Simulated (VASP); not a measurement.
Given:

```
CELL_PARAMETERS angstrom
      3.25283     0.00000     0.00000
      0.00000     3.25283     0.00000
      0.00000     0.00000     3.25283
ATOMIC_POSITIONS crystal
  Li 0.50000 0.50000 0.50000
  Hg 0.00000 0.00000 0.00000
```

Calculation: PBEsol GGA, VASP's PBE PAW potentials (set 64) (plane waves; VASP). Numerical set-up: 650 eV cut-off, 10×10×10 Γ-centred mesh, first-order Methfessel-Paxton smearing of 0.10 eV, potentials Li_sv Hg.

Finite-difference elastic constants of metals are sensitive to mesh and smearing; shear constants can be off by tens of GPa.

Problem. Give the elastic stiffness tensor with the ions relaxed (GPa, in the frame of the cell).

Solution. 
```json
[
 {"": "xx", "xx": "72.8", "yy": "27.7", "zz": "27.7", "yz": "0.0", "xz": "0.0", "xy": "0.0"},
 {"": "yy", "xx": "27.7", "yy": "72.8", "zz": "27.7", "yz": "0.0", "xz": "0.0", "xy": "0.0"},
 {"": "zz", "xx": "27.7", "yy": "27.7", "zz": "72.8", "yz": "0.0", "xz": "0.0", "xy": "0.0"},
 {"": "yz", "xx": "0.0", "yy": "0.0", "zz": "0.0", "yz": "29.7", "xz": "0.0", "xy": "0.0"},
 {"": "xz", "xx": "0.0", "yy": "0.0", "zz": "0.0", "yz": "0.0", "xz": "29.7", "xy": "0.0"},
 {"": "xy", "xx": "0.0", "yy": "0.0", "zz": "0.0", "yz": "0.0", "xz": "0.0", "xy": "29.7"}
]
```

Problem. What does the run give for the Hill bulk modulus, Hill shear modulus, Young's modulus, Poisson's ratio?

Solution. 
```yaml
hill_bulk_modulus: 42.7 GPa
hill_shear_modulus: 26.6 GPa
Young's modulus: 661 kbar
Poisson's ratio: 0.242
```

The structure comes from a computed database's LiHg entry (Pm-3m); how it stands against other phases isn't given here. It was relaxed first. The electron count is odd and the run is not spin-polarised, which forces a metal.
